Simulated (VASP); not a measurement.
These are PBE GGA with D4 dispersion, VASP's PBE PAW potentials (set 64) (plane waves; VASP 6.6.1) values and carry that method's errors.

VASP input:

File KPOINTS:
```
Automatic mesh
0
Gamma
6 6 6
0 0 0
```

### INCAR
```
! general
SYSTEM  = TlBr
PREC    = Accurate
ENCUT   = 520   ! plane-wave cut-off (eV)
LREAL   = .FALSE.
LASPH   = .TRUE.   ! aspherical one-centre terms

! electronic loop
EDIFF   = 1E-6
NELM    = 100
ALGO    = Normal   ! blocked Davidson
LMAXMIX = 4

! smearing
ISMEAR  = 0   ! Gaussian
SIGMA   = 0.05   ! width (eV)

! functional
GGA     = PE   ! PBE
IVDW    = 13

! ions
IBRION  = 2
NSW     = 60   ! most ionic steps
ISIF    = 3   ! ions, shape and volume
EDIFFG  = -0.01   ! ionic stop

! output
LWAVE   = .FALSE.
LCHARG  = .FALSE.
```

### POSCAR
```
TlBr
1
    3.9900000000     0.0000000000     0.0000000000
    0.0000000000     3.9900000000     0.0000000000
    0.0000000000     0.0000000000     3.9900000000
Tl Br
1 1
Direct
  0.0000000000   0.0000000000   0.0000000000
  0.5000000000   0.5000000000   0.5000000000
```

POTCAR, in this order: Tl_d Br (PBE.64 set). Program: vasp_std.

### Question
What will the output report for the number of irreducible k-points (NKPTS), largest plane-wave count, number of space-group operations, FFT grid (NGX, NGY, NGZ)?

### Answer

The number of irreducible k-points (NKPTS) comes out as 20 and the largest plane-wave count comes out as 1743. The number of space-group operations is 48. The FFT grid (NGX, NGY, NGZ) comes out as 30 × 30 × 30.

The compound is TlBr in the CsCl type structure. This run relaxes it. Symmetry was kept, so distortions that lower it aren't found.
